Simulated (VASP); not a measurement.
# From VASP inputs to the unnamed code: SrZrO₃ (strained cubic perovskite)

INCAR

```
ISMEAR = -1
LASPH = .TRUE.
EDIFF = 1E-7
ENCUT = 520
GGA = PE
NSW = 0
NELM = 120
SIGMA = 0.02
LCHARG = .FALSE.
LWAVE = .FALSE.
PREC = Accurate
NBANDS = 28
LREAL = .FALSE.
IBRION = -1
ISIF = 2
```

KPOINTS

```
KPOINTS created by Atomic Simulation Environment
0
Gamma
6 6 6
0 0 0
```

KPOINTS_OPT

```
special points
4
Reciprocal
0.0000000000 0.0000000000 0.0000000000 1
0.0000000000 0.5000000000 0.0000000000 1
0.5000000000 0.5000000000 0.0000000000 1
0.5000000000 0.5000000000 0.5000000000 1
```

POSCAR

```
Sr Zr O
 1.0000000000000000
     3.9817608911000000    0.0000000000000000    0.0000000000000000
     0.0000000000000000    3.9817608911000000    0.0000000000000000
     0.0000000000000000    0.0000000000000000    4.2333288221999998
 Sr  Zr  O
   1   1   3
Cartesian
  0.0000000000000000  0.0000000000000000  0.0000000000000000
  1.9908804455500000  1.9908804455500000  2.1166644110999999
  1.9908804455500000  1.9908804455500000  0.0000000000000000
  1.9908804455500000  0.0000000000000000  2.1166644110999999
  0.0000000000000000  1.9908804455500000  2.1166644110999999
```

VASP ran with the recommended PBE PAW datasets (40 valence electrons in the cell).

Task: Translate these files to an unnamed-code input.

Result: 

```yaml
crystal:
  lattice:
    - [3.9817608911, 0.0, 0.0]
    - [0.0, 3.9817608911, 0.0]
    - [0.0, 0.0, 4.2333288222]
  atoms:
    - { symbol: Sr, position: [0.0, 0.0, 0.0] }
    - { symbol: Zr, position: [0.5, 0.5, 0.5] }
    - { symbol: O, position: [0.5, 0.5, 0.0] }
    - { symbol: O, position: [0.5, 0.0, 0.5] }
    - { symbol: O, position: [0.0, 0.5, 0.5] }
kpoints:
  mp_grid: { grid: [6, 6, 6] }
  band_path:
    path: [[0.0, 0.0, 0.0], [0.0, 0.5, 0.0], [0.5, 0.5, 0.0], [0.5, 0.5, 0.5]]
    npoints: 1
hamiltonian:
  xc: pbe
scf:
  occupations: { method: fermi_dirac, width: 0.02 }
  n_extra_bands: 5
output:
  forces: true
  stress: true
  eigenvalues: true
  write_density: true
  write_potential: true
  elf: true
  volumetric_format: npy
```

Other inputs would serve too.

|  | VASP | unnamed code |
| --- | --- | --- |
| gap between bands v and c | 3.32 eV | 3.34 eV |
| least direct gap | 3.49 eV | 3.50 eV |
| pressure | 15.9 GPa | 15.5 GPa |

Each program uses its own PAW datasets. VASP's cell holds 40 valence electrons and the unnamed code's 40. The unnamed code's stress includes a Pulay correction; VASP's doesn't.

Time and hardware: the PBE single point behind this (5 atoms in its input) took 60 s of wall time on one MPI rank of Intel Xeon Platinum 8488C. Command: `mpirun -np 1 vasp_std`. The host was shared with other jobs, which can slow a run.
